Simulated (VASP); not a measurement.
Computed with PBE GGA, VASP's PBE PAW potentials (set 64) (plane waves; VASP).

Input for VASP

**INCAR**
```
LCHARG = .FALSE.
NELM = 100
SYSTEM = LiH
ISMEAR = 0   # Gaussian
SIGMA = 0.05   # width (eV)
LREAL = .FALSE.   # projection in real space or not
PREC = Low
LASPH = .TRUE.
ALGO = Normal   # blocked Davidson
EDIFF = 1E-6   # SCF stop (eV)
ISIF = 2   # forces and stress, cell fixed
ENCUT = 520   # plane-wave cut-off (eV)
GGA = PE
LWAVE = .FALSE.
```

File POSCAR:
```
LiH
1
    0.0000000000     2.0808000000     2.0808000000
    2.0808000000     0.0000000000     2.0808000000
    2.0808000000     2.0808000000     0.0000000000
Li H
1 1
Direct
  0.0000000000   0.0000000000   0.0000000000
  0.5000000000   0.5000000000   0.5000000000
```

### KPOINTS
```
Automatic mesh
0
Gamma
10 10 10
0 0 0
```

POTCAR, in this order: Li_sv H (PBE.64 set). Program: vasp_std.

Output

OUTCAR:
```
 ion  position               nearest neighbor table
   1  0.000  0.000  0.000-
   2  0.500  0.500  0.500-
  LATTYP: Found a face centered cubic cell.
 ALAT       =     4.1616000000
 Subroutine PRICEL returns:
 Original cell was already a primitive cell.
 Subroutine GETGRP returns: Found 48 space group operations
The static configuration has the point symmetry O_h .
The dynamic configuration has the point symmetry O_h .
 Subroutine INISYM returns: Found 48 space group operations
 Subroutine IBZKPT returns following result:
 Found     47 irreducible k-points:

 Following reciprocal coordinates:
            Coordinates               Weight
  0.000000  0.000000  0.000000      1.000000
  0.100000  0.000000  0.000000      8.000000
  0.200000  0.000000  0.000000      8.000000
  0.300000  0.000000  0.000000      8.000000
  0.400000  0.000000  0.000000      8.000000
  0.500000  0.000000  0.000000      4.000000
  0.100000  0.100000  0.000000      6.000000
  0.200000  0.100000  0.000000     24.000000
  0.300000  0.100000  0.000000     24.000000
...
```

### OSZICAR
```
       N       E                     dE             d eps       ncg     rms          rms(c)
DAV:   1    -0.811030659750E+00   -0.81103E+00   -0.14326E+03   576   0.592E+02
DAV:   2    -0.620476846299E+01   -0.53937E+01   -0.51311E+01   798   0.705E+01
DAV:   3    -0.633836197327E+01   -0.13359E+00   -0.13359E+00   708   0.101E+01
DAV:   4    -0.633946499510E+01   -0.11030E-02   -0.11030E-02   738   0.885E-01
DAV:   5    -0.633947489408E+01   -0.98990E-05   -0.98990E-05   726   0.590E-02    0.282E+00
DAV:   6    -0.615901085499E+01    0.18046E+00   -0.16416E-01   612   0.180E+00    0.140E+00
DAV:   7    -0.610163594836E+01    0.57375E-01   -0.21056E-01   726   0.228E+00    0.226E-01
DAV:   8    -0.610380457551E+01   -0.21686E-02   -0.58324E-03   660   0.654E-01    0.469E-02
DAV:   9    -0.610376539302E+01    0.39182E-04   -0.26570E-04   816   0.945E-02    0.113E-02
DAV:  10    -0.610376260272E+01    0.27903E-05   -0.76358E-06   660   0.260E-02    0.388E-03
DAV:  11    -0.610376194419E+01    0.65853E-06   -0.73606E-07   402   0.608E-03
   1 F= -.61037619E+01 E0= -.61037619E+01  d E =-.101813E-28
```

### OUTCAR
```
------------------------ aborting loop because EDIFF is reached ----------------------------------------
  FORCE on cell =-STRESS in cart. coord.  units (eV):
  Direction    XX          YY          ZZ          XY          YZ          ZX
  --------------------------------------------------------------------------------------
  Total       -0.4097176     -0.4097176     -0.4097176     -0.0000000      0.0000000      0.0000000
  in kB      -36.4312638    -36.4312638    -36.4312638     -0.0000000      0.0000000      0.0000000
  external PRESSURE =     -36.4312638 kB  Pullay stress =       0.0000000 kB
  volume of cell :       18.02
      direct lattice vectors                 reciprocal lattice vectors
     0.000000000  2.080800000  2.080800000    -0.240292195  0.240292195  0.240292195
     2.080800000  0.000000000  2.080800000     0.240292195 -0.240292195  0.240292195
     2.080800000  2.080800000  0.000000000     0.240292195  0.240292195 -0.240292195
  FREE ENERGIE OF THE ION-ELECTRON SYSTEM (eV)
  ---------------------------------------------------
  free  energy   TOTEN  =        -6.1037619442 eV

  energy  without entropy=       -6.1037619442  energy(sigma->0) =       -6.10376194
```
(Selected blocks of OUTCAR.)

**OUTCAR**
```
 val. band max:       -0.4030580934   @ k =   0.5000   0.5000   0.0000

 cond. band min:       2.6494005016   @ k =   0.5000   0.5000   0.0000


 Fermi energy:        -0.0243109632

 k-point     1 :       0.0000    0.0000    0.0000
  band No.  band energies     occupation
      1     -44.8259      2.00000
      2      -5.4167      2.00000
      3      14.2929      0.00000
      4      16.3618      0.00000
      5      16.3661      0.00000
      6      16.3661      0.00000

 k-point     2 :       0.1000    0.0000    0.0000
  band No.  band energies     occupation
      1     -44.8229      2.00000
      2      -5.2466      2.00000
      3      13.1000      0.00000
      4      15.3513      0.00000
      5      16.0170      0.00000
      6      16.0204      0.00000

 k-point     3 :       0.2000    0.0000    0.0000
  band No.  band energies     occupation
      1     -44.8152      2.00000
      2      -4.7509      2.00000
      3      10.2272      0.00000
      4      14.1121      0.00000
      5      15.4508      0.00000
      6      15.4537      0.00000

 k-point     4 :       0.3000    0.0000    0.0000
  band No.  band energies     occupation
      1     -44.8060      2.00000
      2      -3.9880      2.00000
      3       7.3363      0.00000
      4      13.1545      0.00000
      5      15.1024      0.00000
      6      15.1050      0.00000

 k-point     5 :       0.4000    0.0000    0.0000
  band No.  band energies     occupation
      1     -44.7984      2.00000
      2      -3.1484      2.00000
      3       5.1442      0.00000
      4      12.5361      0.00000
      5      15.0436      0.00000
      6      15.0461      0.00000

 k-point     6 :       0.5000    0.0000    0.0000
  band No.  band energies     occupation
      1     -44.7955      2.00000
      2      -2.7259      2.00000
      3       4.2624      0.00000
      4      12.3228      0.00000
      5      15.0937      0.00000
      6      15.0961      0.00000
...
```

The compound is LiH in the rock salt structure. The cell was not relaxed at this level. The run is one of a series of settings (PREC = Low against the base run), some of them coarse on purpose.
